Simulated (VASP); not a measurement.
These are vdW-DF-cx, VASP's PBE PAW potentials (set 64) (plane waves; VASP) values and carry that method's errors.

VASP ran on this input.

**KPOINTS**
```
Automatic mesh
0
Gamma
 9 9 9
0 0 0
```

INCAR:
```
! general
SYSTEM   = EuS
PREC     = Accurate
ENCUT    = 520   ! plane-wave cut-off (eV)
LREAL    = .False.   ! projection in real space or not
LASPH    = .True.   ! aspherical one-centre terms

! electronic loop
EDIFF    = 1E-7
NELM     = 100   ! most electronic steps
ALGO     = Normal   ! blocked Davidson
LMAXMIX  = 6

! smearing
ISMEAR   = -5

! functional
GGA      = CX
LUSE_VDW = .True.
AGGAC    = 0.0

! ions
ISIF     = 2   ! forces and stress, cell fixed

! output
LWAVE    = .False.
LCHARG   = .True.
LORBIT   = 11   ! lm-projected
NEDOS    = 601
```

POSCAR:
```
EuS
1
    0.0000000000     2.8985232836     2.8985232836
    2.8985232836     0.0000000000     2.8985232836
    2.8985232836     2.8985232836     0.0000000000
Eu S
1 1
Direct
  0.0000000000   0.0000000000   0.0000000000
  0.5000000000   0.5000000000   0.5000000000
```

POTCAR, in this order: Eu_2 S (PBE.64 set). Program: vasp_std.

The run wrote:

### OUTCAR
```
 ion  position               nearest neighbor table
   1  0.000  0.000  0.000-   2 2.90   2 2.90   2 2.90   2 2.90   2 2.90   2 2.90
   2  0.500  0.500  0.500-   1 2.90   1 2.90   1 2.90   1 2.90   1 2.90   1 2.90
  LATTYP: Found a face centered cubic cell.
 ALAT       =     5.7970465672
 Subroutine PRICEL returns:
 Original cell was already a primitive cell.
 Subroutine GETGRP returns: Found 48 space group operations
The static configuration has the point symmetry O_h .
The dynamic configuration has the point symmetry O_h .
 Subroutine INISYM returns: Found 48 space group operations
 Subroutine IBZKPT returns following result:
 Found     35 irreducible k-points:

 Following reciprocal coordinates:
            Coordinates               Weight
  0.000000  0.000000  0.000000      1.000000
  0.111111  0.000000  0.000000      8.000000
  0.222222  0.000000  0.000000      8.000000
  0.333333  0.000000  0.000000      8.000000
  0.444444  0.000000  0.000000      8.000000
  0.111111  0.111111  0.000000      6.000000
  0.222222  0.111111  0.000000     24.000000
  0.333333  0.111111  0.000000     24.000000
  0.444444  0.111111  0.000000     24.000000
 -0.444444  0.111111  0.000000     24.000000
 -0.333333  0.111111  0.000000     24.000000
 -0.222222  0.111111  0.000000     24.000000
 -0.111111  0.111111  0.000000     12.000000
  0.222222  0.222222  0.000000      6.000000
  0.333333  0.222222  0.000000     24.000000
  0.444444  0.222222  0.000000     24.000000
 -0.444444  0.222222  0.000000     24.000000
 -0.333333  0.222222  0.000000     24.000000
 -0.222222  0.222222  0.000000     12.000000
  0.333333  0.333333  0.000000      6.000000
  0.444444  0.333333  0.000000     24.000000
 -0.444444  0.333333  0.000000     24.000000
 -0.333333  0.333333  0.000000     12.000000
  0.444444  0.444444  0.000000      6.000000
...
```

### OSZICAR
```
       N       E                     dE             d eps       ncg     rms          rms(c)
DAV:   1     0.745310571637E+02    0.74531E+02   -0.58349E+03   794   0.112E+03
DAV:   2    -0.114819055526E+01   -0.75679E+02   -0.72181E+02  1176   0.292E+02
DAV:   3    -0.722453818643E+01   -0.60763E+01   -0.60009E+01  1299   0.654E+01
DAV:   4    -0.730758838133E+01   -0.83050E-01   -0.82898E-01  1230   0.689E+00
DAV:   5    -0.730895422620E+01   -0.13658E-02   -0.13653E-02  1156   0.801E-01    0.151E+01
DAV:   6    -0.705652463834E+01    0.25243E+00   -0.77095E-01  1233   0.531E+00    0.104E+01
DAV:   7    -0.707297576256E+01   -0.16451E-01   -0.16689E-01  1318   0.281E+00    0.281E+00
DAV:   8    -0.707257752950E+01    0.39823E-03   -0.26325E-02  1227   0.112E+00    0.103E-01
DAV:   9    -0.707284096745E+01   -0.26344E-03   -0.70371E-04  1006   0.234E-01    0.103E-01
DAV:  10    -0.707307424490E+01   -0.23328E-03   -0.33133E-04   983   0.138E-01    0.636E-02
DAV:  11    -0.707307061012E+01    0.36348E-05   -0.45250E-05  1246   0.505E-02    0.174E-02
DAV:  12    -0.707307134189E+01   -0.73177E-06   -0.23494E-06   975   0.126E-02    0.141E-02
DAV:  13    -0.707307142326E+01   -0.81366E-07   -0.47879E-07  1257   0.630E-03
   1 F= -.70730714E+01 E0= -.70730714E+01  d E =0.000000E+00
```

**OUTCAR**
```
------------------------ aborting loop because EDIFF is reached ----------------------------------------
  FORCE on cell =-STRESS in cart. coord.  units (eV):
  Direction    XX          YY          ZZ          XY          YZ          ZX
  --------------------------------------------------------------------------------------
  Total       -0.0006184     -0.0006184     -0.0006184      0.0000000     -0.0000000      0.0000000
  in kB       -0.0203423     -0.0203423     -0.0203423      0.0000000     -0.0000000      0.0000000
  external PRESSURE =      -0.0203423 kB  Pullay stress =       0.0000000 kB
  volume of cell :       48.70
      direct lattice vectors                 reciprocal lattice vectors
     0.000000000  2.898523284  2.898523284    -0.172501633  0.172501633  0.172501633
     2.898523284  0.000000000  2.898523284     0.172501633 -0.172501633  0.172501633
     2.898523284  2.898523284  0.000000000     0.172501633  0.172501633 -0.172501633
  FREE ENERGIE OF THE ION-ELECTRON SYSTEM (eV)
  ---------------------------------------------------
  free  energy   TOTEN  =        -7.0730714233 eV

  energy  without entropy=       -7.0730714233  energy(sigma->0) =       -7.07307142

 total charge

# of ion       s       p       d       tot
------------------------------------------
    1        0.282   6.687   0.743   7.712
    2        1.318   2.467   0.000   3.786
--------------------------------------------------
tot          1.601   9.154   0.743  11.498
```
(Selected blocks of OUTCAR.)

OUTCAR:
```
 val. band max:        2.1239482470   @ k =   0.0000   0.0000   0.0000

 cond. band min:       3.9984158565   @ k =   0.4444   0.4444   0.0000


 Fermi energy:         2.1582471782

 k-point     1 :       0.0000    0.0000    0.0000
  band No.  band energies     occupation
      1     -13.7676      2.00000
      2     -13.7676      2.00000
      3     -13.7676      2.00000
      4      -9.0385      2.00000
      5       2.1239      2.00000
      6       2.1239      2.00000
      7       2.1239      2.00000
      8       6.1193      0.00000
      9       6.1193      0.00000
     10       6.1193      0.00000
     11       6.2331      0.00000

 k-point     2 :       0.1111    0.0000    0.0000
  band No.  band energies     occupation
      1     -13.8529      2.00000
      2     -13.7720      2.00000
      3     -13.7720      2.00000
      4      -8.8927      2.00000
      5       1.5914      2.00000
      6       1.8815      2.00000
      7       1.8815      2.00000
      8       6.1355      0.00000
      9       6.3545      0.00000
     10       6.3545      0.00000
     11       6.8747      0.00000

 k-point     3 :       0.2222    0.0000    0.0000
  band No.  band energies     occupation
      1     -14.0519      2.00000
      2     -13.7830      2.00000
      3     -13.7830      2.00000
      4      -8.5312      2.00000
      5       0.5861      2.00000
      6       1.3865      2.00000
      7       1.3865      2.00000
      8       6.2888      0.00000
      9       7.0015      0.00000
     10       7.0015      0.00000
     11       8.1998      0.00000

 k-point     4 :       0.3333    0.0000    0.0000
  band No.  band energies     occupation
      1     -14.2554      2.00000
      2     -13.7954      2.00000
      3     -13.7954      2.00000
      4      -8.1229      2.00000
      5      -0.3067      2.00000
      6       0.9439      2.00000
      7       0.9439      2.00000
      8       6.7742      0.00000
      9       7.9815      0.00000
...
```

The 4f electrons are frozen in the core of the lanthanide potential, so 4f levels, which can set the real gap, and their magnetism are missing.

The compound is EuS in the rock salt structure. It was relaxed first, which changed the volume by -8 %.
